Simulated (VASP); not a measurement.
# WS2 in VASP: further runs

The runs below take WS2 through single point, with PBEsol, HSE06.

Program: VASP 6.6.1. These are calculated values, not measurements. Logs are shortened: lines on timing, memory, paths and dates and some standing lists are left out, and cuts for length are marked.

**1. The cell of the first run**

The cell holds a slab with vacuum, 3 atoms: a = 3.146 Å, b = 3.146 Å, c = 29.500 Å, α = 90.00°, β = 90.00°, γ = 120.00°.

**2. Single point, PBEsol**

Contents of INCAR:

```
PREC = Accurate
ENCUT = 520
EDIFF = 1E-6
ISMEAR = 0
SIGMA = 0.01
LREAL = F
LASPH = T
NELM = 60
ALGO = Normal
ISIF = 2
LWAVE = F
LCHARG = F
LDIPOL = T
IDIPOL = 3
DIPOL = 0.5 0.5 0.500
GGA = PS
NBANDS = 20
LUSENCCL = F
```

Contents of KPOINTS:

```
Automatic mesh
0
Gamma
  12 12 1
```

Contents of POSCAR:

```
WS2
1.0
    3.1456180949      0.0000000000      0.0000000000
   -1.5728090474      2.7241851808      0.0000000000
    0.0000000000      0.0000000000     29.5000000000
W S
1 2
Direct
    0.3333333333      0.6666666667      0.5000000000
    0.6666666667      0.3333333333      0.5531219032
    0.6666666667      0.3333333333      0.4468780968
```

Potentials or basis: VASP PAW PBE potentials, release 64 (W_sv, S).

Run with:

```sh
$ cat potpaw_PBE.64/W_sv/POTCAR potpaw_PBE.64/S/POTCAR > POTCAR
$ mpirun -np 1 vasp_std > vasp.out
```

OUTCAR:

```text
PREC = Accurate
   ENCUT = 520
   EDIFF = 1E-6
   ISMEAR = 0
   LREAL = F
   LASPH = T
   NELM = 60
   ISIF = 2
   GGA = PS

 ion  position               nearest neighbor table
   1  0.333  0.667  0.500-   2 2.40   3 2.40   2 2.40   3 2.40   2 2.40   3 2.40
   2  0.667  0.333  0.553-   1 2.40   1 2.40   1 2.40
   3  0.667  0.333  0.447-   1 2.40   1 2.40   1 2.40

  LATTYP: Found a hexagonal cell.
 ALAT       =     3.1456180949
 C/A-ratio  =     9.3781250966

  Lattice vectors:

 A1 = (   3.1456180949,   0.0000000000,   0.0000000000)
 A2 = (  -1.5728090474,   2.7241851808,   0.0000000000)
 A3 = (   0.0000000000,   0.0000000000,  29.5000000000)

Analysis of symmetry for initial positions (statically):
=====================================================================
 Subroutine PRICEL returns:
 Original cell was already a primitive cell.

 Routine SETGRP: Setting up the symmetry group for a
 hexagonal supercell.

 Subroutine GETGRP returns: Found 12 space group operations
 (whereof 12 operations were pure point group operations)
 out of a pool of 24 trial point group operations.

The static configuration has the point symmetry D_3h.

Analysis of symmetry for dynamics (positions and initial velocities):
=====================================================================
 Subroutine PRICEL returns:
 Original cell was already a primitive cell.

 Routine SETGRP: Setting up the symmetry group for a
 hexagonal supercell.

 Subroutine GETGRP returns: Found 12 space group operations
 (whereof 12 operations were pure point group operations)
 out of a pool of 24 trial point group operations.

The dynamic configuration has the point symmetry D_3h.

 Subroutine INISYM returns: Found 12 space group operations
 (whereof 12 operations are pure point group operations),
 and found     1 'primitive' translations

----------------------------------------------------------------------------------------

                                     Primitive cell

  volume of cell :     252.7928

  direct lattice vectors                    reciprocal lattice vectors
     3.145618095  0.000000000  0.000000000     0.317902546  0.183541120 -0.000000000
    -1.572809047  2.724185181  0.000000000     0.000000000  0.367082241  0.000000000
     0.000000000  0.000000000 29.500000000     0.000000000 -0.000000000  0.033898305

  length of vectors
     3.145618095  3.145618095 29.500000000     0.367082241  0.367082241  0.033898305

  position of ions in fractional coordinates (direct lattice)
     0.333333333  0.666666667  0.500000000
     0.666666667  0.333333333  0.553121903
     0.666666667  0.333333333  0.446878097

  ion indices of the primitive-cell ions
   primitive index   ion index
                 1           1
                 2           2
                 3           3

----------------------------------------------------------------------------------------

 KPOINTS: Automatic mesh

Automatic generation of k-mesh.
 Grid dimensions read from file:
 generate k-points for:   12   12    1

 Generating k-lattice:

  Cartesian coordinates                     Fractional coordinates (reciprocal lattice)
     0.026491879  0.015295093 -0.000000000     0.083333333  0.000000000  0.000000000
     0.000000000  0.030590187  0.000000000     0.000000000  0.083333333  0.000000000
     0.000000000 -0.000000000  0.033898305     0.000000000  0.000000000  1.000000000

  Length of vectors
     0.030590187  0.030590187  0.033898305

  Shift w.r.t. Gamma in fractional coordinates (k-lattice)
     0.000000000  0.000000000  0.000000000

 Subroutine IBZKPT returns following result:
 ===========================================

 Found     19 irreducible k-points:

 Following reciprocal coordinates:
            Coordinates               Weight
  0.000000  0.000000  0.000000      1.000000
  0.083333  0.000000  0.000000      6.000000
  0.166667  0.000000  0.000000      6.000000
  0.250000  0.000000  0.000000      6.000000
  0.333333  0.000000  0.000000      6.000000
  0.416667  0.000000  0.000000      6.000000
[... 11 lines left out ...]
  0.333333  0.250000  0.000000     12.000000
  0.333333  0.333333  0.000000      2.000000
   k-points           NKPTS =     19   k-points in BZ     NKDIM =     19   number of bands    NBANDS=     20
   number of dos      NEDOS =    301   number of ions     NIONS =      3
   total plane-waves  NPLWV = 129024
   dimension x,y,z NGX =    24 NGY =   24 NGZ =  224
   dimension x,y,z NGXF=    48 NGYF=   48 NGZF=  448
   ions per type =               1   2
   NGX,Y,Z   is equivalent  to a cutoff of  12.68, 12.68, 12.62 a.u.
   NGXF,Y,Z  is equivalent  to a cutoff of  25.37, 25.37, 25.25 a.u.
 SYSTEM =  unknown system
   PREC   = accura    normal or accurate (medium, high low for compatibility)
   ISTART =      0    job   : 0-new  1-cont  2-samecut
   ICHARG =      2    charge: 1-file 2-atom 10-const
   ISPIN  =      1    spin polarized calculation?
   LNONCOLLINEAR =      F non collinear calculations
   LSORBIT =      F    spin-orbit coupling
   LASPH  =      T    aspherical Exc in radial PAW
   ENCUT  =  520.0 eV  38.22 Ry    6.18 a.u.   5.85  5.85 54.85*2*pi/ulx,y,z
   NELM   =     60;   NELMIN=  2; NELMDL= -5     # of ELM steps
   EDIFF  = 0.1E-05   stopping-criterion for ELM
   LREAL  =      F    real-space projection
   EDIFFG = 0.1E-04   stopping-criterion for IOM
   NSW    =      0    number of steps for IOM
   IBRION =     -1    ionic relax: 0-MD 1-quasi-New 2-CG
   NFREE  =      0    steps in history (QN), initial steepest desc. (CG)
   ISIF   =      2    stress and relaxation
   ISYM   =      2    0-nonsym 1-usesym 2-fastsym
   POTIM  = 0.5000    time-step for ionic-motion
   TEBEG  =    0.0;   TEEND  =   0.0 temperature during run
   PSTRESS=    0.0 pullay stress
   NELECT =      26.0000    total number of electrons
   NUPDOWN=      -1.0000    fix difference up-down
   EMIN   =  10.00;   EMAX   =-10.00  energy-range for DOS
   EFERMI =   0.00;   METHOD = LEGACY
   ISMEAR =     0;   SIGMA  =   0.01  broadening in eV -4-tet -1-fermi 0-gaus
   EFERMI_NEDOS =   21; number of points for ismear=-14 and -15
   IALGO  =     38    algorithm
   IMIX   =      4    mixing-type and parameters
     AMIX     =   0.40;   BMIX     =  1.00
     AMIX_MAG =   1.60;   BMIX_MAG =  1.00
  volume/ion in A,a.u.               =      84.26       568.64
  Fermi-wavevector in a.u.,A,eV,Ry     =   0.767028  1.449472  8.004737  0.588332
  Thomas-Fermi vector in A             =   1.867495
   LORBIT       =      0    0 simple, 1 ext, 2 COOP (PROOUT), +10 PAW based schemes
   GGA     = PS    functional components
   LHFCALC =     F    Hartree Fock is set to
   AEXX    =    0.0000 exact exchange contribution
   IVDW    =     0    specifies the selected vdW correction
   LEPSILON=     F    determine dielectric tensor
   LRPA    =     F    only Hartree local field effects (RPA)
 non-spin polarized calculation
 Gauss-broadening in eV      SIGMA  =   0.01
  energy-cutoff  :      520.00
  volume of cell :      252.79
 maximum number of plane-waves:      6850
 NGX is ok and might be reduce to    24
   NGX = 11   NGY = 11   NGZ =109

 number of electron      25.9999997 magnetization

 dipolmoment           0.000000      0.000000      0.000000 electrons x Angstroem

 Free energy of the ion-electron system (eV)
  ---------------------------------------------------
  ext. energy  EPLUGINS =         0.00000000
  ---------------------------------------------------
  free energy    TOTEN  =       -25.24813398 eV

  energy without entropy =      -25.24813398  energy(sigma->0) =      -25.24813398

 E-fermi :  -2.9069     XC(G=0):  -2.6656

 val. band max:       -3.0851405164   @ k =   0.3333   0.3333   0.0000
 cond. band min:      -1.1430856370   @ k =   0.3333   0.3333   0.0000
 fundamental gap:      1.9420548794
 Fermi energy:        -2.9068877760

 k-point     1 :       0.0000    0.0000    0.0000
  band No.  band energies     occupation
      1     -76.9907      2.00000
      2     -41.2692      2.00000
      3     -41.0744      2.00000
      4     -41.0744      2.00000
      5     -17.9764      2.00000
      6     -16.2838      2.00000
[... 12 lines left out ...]
     19       2.3248      0.00000
     20       2.5698      0.00000

 k-point     2 :       0.0833    0.0000    0.0000
  band No.  band energies     occupation
      1     -76.9894      2.00000
      2     -41.2644      2.00000
      3     -41.1005      2.00000
      4     -41.0804      2.00000
      5     -17.8552      2.00000
      6     -16.2391      2.00000
[... 12 lines left out ...]
     19       2.4661      0.00000
     20       2.8066      0.00000

 k-point     3 :       0.1667    0.0000    0.0000
  band No.  band energies     occupation
      1     -76.9857      2.00000
      2     -41.2515      2.00000
      3     -41.1715      2.00000
      4     -41.0969      2.00000
      5     -17.5097      2.00000
      6     -16.1121      2.00000
[... 12 lines left out ...]
     19       2.8772      0.00000
     20       3.2567      0.00000

 k-point     4 :       0.2500    0.0000    0.0000
  band No.  band energies     occupation
      1     -76.9807      2.00000
      2     -41.2670      2.00000
      3     -41.2338      2.00000
      4     -41.1193      2.00000
      5     -16.9950      2.00000
      6     -15.9250      2.00000
[... 314 lines left out ...]
 k-point    18 :       0.3333    0.2500    0.0000
  band No.  band energies     occupation
      1     -76.9689      2.00000
      2     -41.3883      2.00000
      3     -41.2744      2.00000
      4     -41.1916      2.00000
      5     -15.4608      2.00000
      6     -15.3485      2.00000
[... 12 lines left out ...]
     19       4.7462      0.00000
     20       6.1021      0.00000

 k-point    19 :       0.3333    0.3333    0.0000
  band No.  band energies     occupation
      1     -76.9682      2.00000
      2     -41.3581      2.00000
      3     -41.3205      2.00000
      4     -41.1892      2.00000
      5     -15.3594      2.00000
      6     -15.3021      2.00000
[... 12 lines left out ...]
     19       4.1106      0.00000
     20       6.2885      0.00000

------------------------ aborting loop because EDIFF is reached ----------------------------------------

 vacuum level on the upper side and lower side of the slab       (xc-potential included)        -0.007        -0.007

  FORCE on cell =-STRESS in cart. coord.  units (eV):
  Direction    XX          YY          ZZ          XY          YZ          ZX
  --------------------------------------------------------------------------------------
  -------------------------------------------------------------------------------------
  Total        0.0373787      0.0373787      0.0277199      0.0000000      0.0000000      0.0000000
  in kB        0.2369026      0.2369026      0.1756863      0.0000000      0.0000000      0.0000000
  external PRESSURE =       0.2164972 kB  Pullay stress =       0.0000000 kB

 VOLUME and BASIS-vectors are now :
 -----------------------------------------------------------------------------
  energy-cutoff  :      520.00
  volume of cell :      252.79
      direct lattice vectors                 reciprocal lattice vectors
     3.145618095  0.000000000  0.000000000     0.317902546  0.183541120 -0.000000000
    -1.572809047  2.724185181  0.000000000     0.000000000  0.367082241  0.000000000
     0.000000000  0.000000000 29.500000000     0.000000000 -0.000000000  0.033898305

 POSITION                                       TOTAL-FORCE (eV/Angst)
 -----------------------------------------------------------------------------------
     -0.00000      1.81612     14.75000        -0.000000     -0.000000      0.000000
      1.57281      0.90806     16.31710         0.000000     -0.000000      0.017812
      1.57281      0.90806     13.18290        -0.000000      0.000000     -0.017812
 -----------------------------------------------------------------------------------
    total drift:                               -0.000000      0.000000     -0.000000

  FREE ENERGIE OF THE ION-ELECTRON SYSTEM (eV)
  ---------------------------------------------------
  free  energy   TOTEN  =       -25.2481339836 eV

  energy  without entropy=      -25.2481339836  energy(sigma->0) =      -25.24813398

 vacuum level on the upper side and lower side of the slab         2.613         2.613
```

Run time: 74 s. Hardware: 1 × NVIDIA H100 80GB with 1 thread of AMD EPYC 7R13 (Zen 3), shared host; peak memory 1.4 GiB.

Results:

```yaml
Free_energy: -25.2481 eV
Largest_force: 0.018 eV/Å
Band_gap_on_the_k_mesh: 1.94 eV
```

Forces on the atoms (eV/Å):
```
W    0.000  0.000  0.000
S    0.000  0.000  0.018
S    0.000  0.000 -0.018
```

Levels at points of the mesh, in eV from the valence-band top:
```csv
k point,band 10,band 11,band 12,band 13,band 14,band 15,band 16,band 17
"(0.00, 0.00, 0.00)",-2.20,-1.57,-1.57,-0.14,2.99,2.99,3.17,3.17
"(0.50, 0.00, 0.00)",-3.44,-2.19,-1.19,-0.97,3.01,3.43,4.09,4.86
```

Caveat: the PAW data sets were made with another functional, which shifts forces and pressure a little; spin-orbit coupling is left out, which moves the levels of the heavy elements.

**3. Single point, HSE06**

POSCAR is that of step 2.

Contents of INCAR.step1:

```
SYSTEM = WS2
  PREC = Accurate
  ENCUT = 520
  EDIFF = 1E-5
  ISMEAR = 0
  SIGMA = 0.01
  LREAL = .False.
  LASPH = .True.
  NELM = 80
  ALGO = Normal
  ISIF = 2
  LWAVE = .True.
  LCHARG = .False.
  LDIPOL = .True.
  IDIPOL = 3
  DIPOL = 0.5 0.5 0.500
  GGA = PE
  NBANDS = 20
  LUSENCCL = .False.
```

Contents of INCAR.step2:

```
SYSTEM = WS2
  PREC = Accurate
  ENCUT = 520
  EDIFF = 1E-6
  ISMEAR = 0
  SIGMA = 0.01
  LREAL = .False.
  LASPH = .True.
  NELM = 80
  ALGO = Normal
  ISIF = 2
  LWAVE = .False.
  LCHARG = .False.
  LDIPOL = .True.
  IDIPOL = 3
  DIPOL = 0.5 0.5 0.500
  GGA = PE
  LHFCALC = .True.
  HFSCREEN = 0.2079
  PRECFOCK = Normal
  ISTART = 1
  NBANDS = 20
  LUSENCCL = .False.
```

Contents of KPOINTS:

```
regular mesh
0
Gamma
  6 6 1
  0 0 0
```

Potentials or basis: VASP PAW PBE potentials, release 64 (W_sv, S).

Run with:

```sh
$ cat potpaw_PBE.64/W_sv/POTCAR potpaw_PBE.64/S/POTCAR > POTCAR
$ cp INCAR.step1 INCAR
$ mpirun -np 1 vasp_std > vasp.out
$ cp INCAR.step2 INCAR
$ mpirun -np 1 vasp_std > vasp.out
```

It took 8.6 min on 1 × NVIDIA H100 80GB with 1 thread of AMD EPYC 7R13 (Zen 3), shared host; peak memory 1.4 GiB.

Results (log left out):

```
Free energy            : -28.1190 eV
Largest force          : 0.166 eV/Å
Band gap on the k mesh : 2.45 eV
```

Forces in eV/Å, atoms in the order of the input:
```
W    0.000  0.000  0.000
S    0.000  0.000 -0.166
S    0.000  0.000  0.166
```

Levels at points of the mesh, in eV from the valence-band top:
| k point | band 9 | band 10 | band 11 | band 12 | band 13 | band 14 | band 15 | band 16 | band 17 | band 18 |
| --- | --- | --- | --- | --- | --- | --- | --- | --- | --- | --- |
| (0.00, 0.00, 0.00) | -3.28 | -2.59 | -1.81 | -1.81 | -0.17 | 3.71 | 3.71 | 3.84 | 3.84 | 5.70 |
| (0.50, 0.00, 0.00) | -5.15 | -3.91 | -2.62 | -1.48 | -1.18 | 3.71 | 4.16 | 4.93 | 5.77 | 6.11 |

Caveat: the PAW data sets were made with another functional, which shifts forces and pressure a little; spin-orbit coupling is left out, which moves the levels of the heavy elements.
